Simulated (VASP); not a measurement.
These are r2SCAN meta-GGA, VASP's PBE PAW potentials (set 64) (plane waves; VASP) values and carry that method's errors.

A VASP calculation is set up with these files.

POSCAR:
```
ZnSe
1
    0.0000000000     2.8286523830     2.8286523830
    2.8286523830     0.0000000000     2.8286523830
    2.8286523830     2.8286523830    -0.0000000000
Zn Se
1 1
Direct
  0.0000000000   0.0000000000   0.0000000000
  0.2367428037   0.2632571963   0.2367428037
```

**INCAR**
```
SYSTEM=ZnSe
PREC=Accurate; ENCUT=480; LREAL=.FALSE.
LASPH=.TRUE.
EDIFF=1E-7; NELM=100; ALGO=Normal
LMAXMIX=4; LMIXTAU=.TRUE.
ISMEAR=0; SIGMA=0.05
METAGGA=R2SCAN
ISIF=2
LWAVE=.FALSE.; LCHARG=.FALSE.
```

### KPOINTS
```
Automatic mesh
0
Gamma
8 8 8
0 0 0
```

POTCAR, in this order: Zn Se (PBE.64 set). Program: vasp_std.

What VASP printed:

**OSZICAR**
```
       N       E                     dE             d eps       ncg     rms          rms(c)
DAV:   1     0.642775154729E+02    0.64278E+02   -0.88593E+03  2470   0.153E+03
DAV:   2    -0.220535011901E+02   -0.86331E+02   -0.82737E+02  2670   0.272E+02
DAV:   3    -0.276208896715E+02   -0.55674E+01   -0.55466E+01  2985   0.707E+01
DAV:   4    -0.276710190364E+02   -0.50129E-01   -0.50119E-01  2735   0.729E+00
DAV:   5    -0.276712611610E+02   -0.24212E-03   -0.24212E-03  2935   0.473E-01    0.532E+00
DAV:   6    -0.248540232739E+02    0.28172E+01   -0.18465E+00  2920   0.422E+01    0.502E+00
DAV:   7    -0.248132642128E+02    0.40759E-01   -0.48942E-01  2470   0.141E+01    0.224E+00
DAV:   8    -0.248520671812E+02   -0.38803E-01   -0.16263E-01  2555   0.451E+00    0.616E-01
DAV:   9    -0.248288384365E+02    0.23229E-01   -0.15840E-01  2475   0.385E+00    0.225E-01
DAV:  10    -0.248911533314E+02   -0.62315E-01   -0.52998E-02  2480   0.222E+00    0.967E-02
DAV:  11    -0.248925920964E+02   -0.14388E-02   -0.16194E-03  2885   0.501E-01    0.605E-02
DAV:  12    -0.248920762945E+02    0.51580E-03   -0.31569E-04  2540   0.263E-01    0.231E-02
DAV:  13    -0.248925834304E+02   -0.50714E-03   -0.41429E-04  2530   0.235E-01    0.976E-03
DAV:  14    -0.248926095139E+02   -0.26084E-04   -0.31597E-05  2605   0.590E-02    0.380E-03
DAV:  15    -0.248926135298E+02   -0.40159E-05   -0.43368E-06  3431   0.447E-02    0.262E-03
DAV:  16    -0.248926160408E+02   -0.25110E-05   -0.12180E-06  2570   0.151E-02    0.216E-03
DAV:  17    -0.248926161392E+02   -0.98403E-07   -0.31843E-07  2587   0.961E-03
   1 F= -.24892616E+02 E0= -.24892616E+02  d E =-.765539E-15
```

OUTCAR:
```
------------------------ aborting loop because EDIFF is reached ----------------------------------------
  FORCE on cell =-STRESS in cart. coord.  units (eV):
  Direction    XX          YY          ZZ          XY          YZ          ZX
  --------------------------------------------------------------------------------------
  Total        0.1617207      0.1193227      0.1617207      0.0000000      0.0000000      0.4121281
  in kB        5.7241015      4.2234276      5.7241015      0.0000000      0.0000000     14.5872725
  external PRESSURE =       5.2238769 kB  Pullay stress =       0.0000000 kB
  volume of cell :       45.27
      direct lattice vectors                 reciprocal lattice vectors
     0.000000000  2.828652383  2.828652383    -0.176762618  0.176762618  0.176762618
     2.828652383  0.000000000  2.828652383     0.176762618 -0.176762618  0.176762618
     2.828652383  2.828652383  0.000000000     0.176762618  0.176762618 -0.176762618
 POSITION                                       TOTAL-FORCE (eV/Angst)
 -----------------------------------------------------------------------------------
      0.00000      0.00000      0.00000         0.000000     -0.418273      0.000000
      1.41433      1.33933      1.41433        -0.000000      0.418273     -0.000000
 -----------------------------------------------------------------------------------
    total drift:                                0.000042      0.001949      0.000042
  FREE ENERGIE OF THE ION-ELECTRON SYSTEM (eV)
  ---------------------------------------------------
  free  energy   TOTEN  =       -24.8926161392 eV

  energy  without entropy=      -24.8926161392  energy(sigma->0) =      -24.89261614
```
(Selected blocks of OUTCAR.)

The compound is ZnSe in the zinc blende structure. This cell was strained or had an atom moved on purpose.
